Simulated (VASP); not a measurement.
These are PBE GGA, VASP's PBE PAW potentials (set 64) (plane waves; VASP) values and carry that method's errors.

VASP ran on this input.

INCAR:
```
! general
SYSTEM=BN(100) slab
PREC  =Normal
ENCUT =450
LREAL =Auto
LASPH =.TRUE.

! electronic loop
EDIFF =1E-6
NELM  =100
NELMIN=4
ALGO  =Normal

! smearing
ISMEAR=0
SIGMA =0.05

! functional
GGA   =PE

! output
LWAVE =.FALSE.
LCHARG=.FALSE.
LORBIT=11
LVHAR =.TRUE.

! other
LDIPOL=.TRUE.
IDIPOL=3
DIPOL =0.5 0.5 0.5
```

POSCAR:
```
BN(100) slab
4.2253910
  0.9999999924   0.0000000000   0.0000000000
  0.0000000000   0.6046960046   0.0000000000
  0.0000000000   0.0000000000   7.2228101607
B N
14 14
Direct
  0.0295236478   0.0000000000   0.7225291405
  0.4933413525   0.5000000000   0.7093936041
  0.0051354699   0.5000000000   0.6565559973
  0.4979867133   0.0000000000   0.6335204499
  0.0011223174   0.0000000000   0.5847178036
  0.4998022929   0.5000000000   0.5605360642
  0.0003626009   0.5000000000   0.5121570617
  0.5003626009   0.0000000000   0.4878429383
  0.9998022929   0.0000000000   0.4394639358
  0.5011223174   0.5000000000   0.4152821964
  0.9979867133   0.5000000000   0.3664795501
  0.5051354699   0.0000000000   0.3434440027
  0.9933413525   0.0000000000   0.2906063959
  0.5295236478   0.5000000000   0.2774708595
  0.3568998309   0.0000000000   0.7281298269
  0.8676157311   0.5000000000   0.7088478494
  0.3743424104   0.5000000000   0.6570103876
  0.8742928255   0.0000000000   0.6336311147
  0.3748558414   0.0000000000   0.5845980065
  0.8747951569   0.5000000000   0.5607063582
  0.3749238090   0.5000000000   0.5120066037
  0.8749238090   0.0000000000   0.4879933963
  0.3747951569   0.0000000000   0.4392936418
  0.8748558414   0.5000000000   0.4154019935
  0.3742928255   0.5000000000   0.3663688853
  0.8743424104   0.0000000000   0.3429896124
  0.3676157311   0.0000000000   0.2911521506
  0.8568998309   0.5000000000   0.2718701731
```

File KPOINTS:
```
K-points
0
gamma
 5 8 1
```

POTCAR, in this order: B N (PBE.64 set). Program: vasp_std. Read from the step before: WAVECAR.

The resulting files:

OUTCAR:
```
 ion  position               nearest neighbor table
   1  0.030  0.000  0.723-  15 1.39  16 1.51  16 1.51
   2  0.493  0.500  0.709-  15 1.51  15 1.51  16 1.58  17 1.68
   3  0.005  0.500  0.657-  18 1.56  18 1.56  17 1.56  16 1.70
   4  0.498  0.000  0.634-  17 1.56  17 1.56  19 1.58  18 1.59
   5  0.001  0.000  0.585-  20 1.57  20 1.57  19 1.58  18 1.59
   6  0.500  0.500  0.561-  19 1.57  19 1.57  21 1.57  20 1.58
   7  0.000  0.500  0.512-  22 1.57  22 1.57  20 1.57  21 1.58
   8  0.500  0.000  0.488-  21 1.57  21 1.57  23 1.57  22 1.58
   9  1.000  0.000  0.439-  24 1.57  24 1.57  22 1.57  23 1.58
  10  0.501  0.500  0.415-  23 1.57  23 1.57  24 1.58  25 1.59
  11  0.998  0.500  0.366-  26 1.56  26 1.56  24 1.58  25 1.59
  12  0.505  0.000  0.343-  25 1.56  25 1.56  26 1.56  27 1.70
  13  0.993  0.000  0.291-  28 1.51  28 1.51  27 1.58  26 1.68
  14  0.530  0.500  0.277-  28 1.39  27 1.51  27 1.51
  15  0.357  0.000  0.728-   1 1.39   2 1.51   2 1.51
  16  0.868  0.500  0.709-   1 1.51   1 1.51   2 1.58   3 1.70
  17  0.374  0.500  0.657-   4 1.56   4 1.56   3 1.56   2 1.68
  18  0.874  0.000  0.634-   3 1.56   3 1.56   5 1.59   4 1.59
  19  0.375  0.000  0.585-   6 1.57   6 1.57   5 1.58   4 1.58
  20  0.875  0.500  0.561-   5 1.57   5 1.57   7 1.57   6 1.58
  21  0.375  0.500  0.512-   8 1.57   8 1.57   6 1.57   7 1.58
  22  0.875  0.000  0.488-   7 1.57   7 1.57   9 1.57   8 1.58
  23  0.375  0.000  0.439-  10 1.57  10 1.57   8 1.57   9 1.58
  24  0.875  0.500  0.415-   9 1.57   9 1.57  10 1.58  11 1.58
  25  0.374  0.500  0.366-  12 1.56  12 1.56  10 1.59  11 1.59
  26  0.874  0.000  0.343-  11 1.56  11 1.56  12 1.56  13 1.68
  27  0.368  0.000  0.291-  14 1.51  14 1.51  13 1.58  12 1.70
  28  0.857  0.500  0.272-  14 1.39  13 1.51  13 1.51
  LATTYP: Found a simple orthorhombic cell.
 ALAT       =     2.5550770556
 B/A-ratio  =     1.6537234987
 C/A-ratio  =    11.9445309804
 Subroutine PRICEL returns:
 Original cell was already a primitive cell.
 Subroutine GETGRP returns: Found  4 space group operations
The static configuration has the point symmetry C_1h.
 The point group associated with its full space group is C_2v.
The dynamic configuration has the point symmetry C_1h.
 Subroutine INISYM returns: Found  4 space group operations
...
```

File OSZICAR:
```
       N       E                     dE             d eps       ncg     rms          rms(c)
DAV:   1    -0.241254360208E+03   -0.24125E+03   -0.18230E-05  2325   0.285E-02    0.528E-03
DAV:   2    -0.241254359404E+03    0.80335E-06   -0.41004E-06  2177   0.116E-02    0.311E-03
DAV:   3    -0.241254358938E+03    0.46612E-06   -0.12096E-06  1736   0.784E-03    0.144E-03
DAV:   4    -0.241254358930E+03    0.81109E-08   -0.87572E-07  1573   0.481E-03
   1 F= -.24125436E+03 E0= -.24125436E+03  d E =-.265355E-11
```

### OUTCAR
```
------------------------ aborting loop because EDIFF is reached ----------------------------------------
  FORCE on cell =-STRESS in cart. coord.  units (eV):
  Direction    XX          YY          ZZ          XY          YZ          ZX
  --------------------------------------------------------------------------------------
  Total       -0.8024448     -1.1474654     -2.8379199      0.0000000      0.0000000      0.0000000
  in kB       -3.9019505     -5.5796402    -13.7996068      0.0000000      0.0000000      0.0000000
  external PRESSURE =      -7.7603991 kB  Pullay stress =       0.0000000 kB
  volume of cell :      329.49
      direct lattice vectors                 reciprocal lattice vectors
     4.225390968  0.000000000  0.000000000     0.236664490  0.000000000  0.000000000
     0.000000000  2.555077056  0.000000000     0.000000000  0.391377629  0.000000000
     0.000000000  0.000000000 30.519197048     0.000000000  0.000000000  0.032766262
 POSITION                                       TOTAL-FORCE (eV/Angst)
 -----------------------------------------------------------------------------------
      0.12475      0.00000     22.05101        -0.023557      0.000000     -0.010100
      2.08456      1.27754     21.65012         0.007127      0.000000     -0.010387
      0.02170      1.27754     20.03756        -0.005844      0.000000     -0.008045
      2.10419      0.00000     19.33454         0.000130      0.000000     -0.020075
      0.00474      0.00000     17.84512         0.001994      0.000000     -0.016014
      2.11186      1.27754     17.10711        -0.000456      0.000000     -0.000197
      0.00153      1.27754     15.63062        -0.000639      0.000000     -0.004074
      2.11423      0.00000     14.88857        -0.000639      0.000000      0.004074
      4.22456      0.00000     13.41209        -0.000456      0.000000      0.000197
      2.11744      1.27754     12.67408         0.001994      0.000000      0.016014
      4.21688      1.27754     11.18466         0.000130      0.000000      0.020075
      2.13439      0.00000     10.48164        -0.005844      0.000000      0.008045
      4.19726      0.00000      8.86907         0.007127      0.000000      0.010387
      2.23744      1.27754      8.46819        -0.023557      0.000000      0.010100
      1.50804      0.00000     22.22194         0.011802      0.000000     -0.026249
      3.66602      1.27754     21.63347         0.019267      0.000000     -0.003228
      1.58174      1.27754     20.05143        -0.010057      0.000000      0.004258
      3.69423      0.00000     19.33791         0.004108      0.000000      0.020119
      1.58391      0.00000     17.84146        -0.004147      0.000000     -0.004900
      3.69635      1.27754     17.11231         0.001969      0.000000     -0.019238
      1.58420      1.27754     15.62603        -0.001696      0.000000     -0.001485
      3.69690      0.00000     14.89317        -0.001696      0.000000      0.001485
      1.58366      0.00000     13.40689         0.001969      0.000000      0.019238
      3.69661      1.27754     12.67774        -0.004147      0.000000      0.004900
      1.58153      1.27754     11.18128         0.004108      0.000000     -0.020119
      3.69444      0.00000     10.46777        -0.010057      0.000000     -0.004258
      1.55332      0.00000      8.88573         0.019267      0.000000      0.003228
      3.62074      1.27754      8.29726         0.011802      0.000000      0.026249
 -----------------------------------------------------------------------------------
    total drift:                                0.025960      0.000000     -0.000007
  FREE ENERGIE OF THE ION-ELECTRON SYSTEM (eV)
  ---------------------------------------------------
  free  energy   TOTEN  =      -241.2543589301 eV

  energy  without entropy=     -241.2543589301  energy(sigma->0) =     -241.25435893

 total charge

# of ion       s       p       d       tot
------------------------------------------
    1        0.736   1.395   0.000   2.131
    2        0.675   1.331   0.000   2.006
    3        0.669   1.302   0.000   1.971
    4        0.675   1.346   0.000   2.021
    5        0.672   1.335   0.000   2.006
    6        0.673   1.342   0.000   2.015
    7        0.672   1.339   0.000   2.012
    8        0.672   1.339   0.000   2.012
    9        0.673   1.342   0.000   2.015
   10        0.672   1.335   0.000   2.006
   11        0.675   1.346   0.000   2.021
   12        0.669   1.302   0.000   1.971
   13        0.675   1.331   0.000   2.006
   14        0.736   1.395   0.000   2.131
   15        1.234   2.747   0.000   3.981
   16        1.223   2.718   0.000   3.941
   17        1.222   2.721   0.000   3.944
   18        1.220   2.732   0.000   3.952
   19        1.219   2.738   0.000   3.957
   20        1.219   2.737   0.000   3.956
   21        1.219   2.738   0.000   3.957
   22        1.219   2.738   0.000   3.957
   23        1.219   2.737   0.000   3.956
   24        1.219   2.738   0.000   3.957
   25        1.220   2.732   0.000   3.952
   26        1.222   2.721   0.000   3.944
   27        1.223   2.718   0.000   3.941
   28        1.234   2.747   0.000   3.981
--------------------------------------------------
tot         26.656  57.042   0.000  83.699
```
(Selected blocks of OUTCAR.)

At this cut-off the stress carries a Pulay error, which pulls relaxed volumes low.

The cell is a thin slab with vacuum, built from BN (wurtzite, a metastable high-pressure form): (100) face.
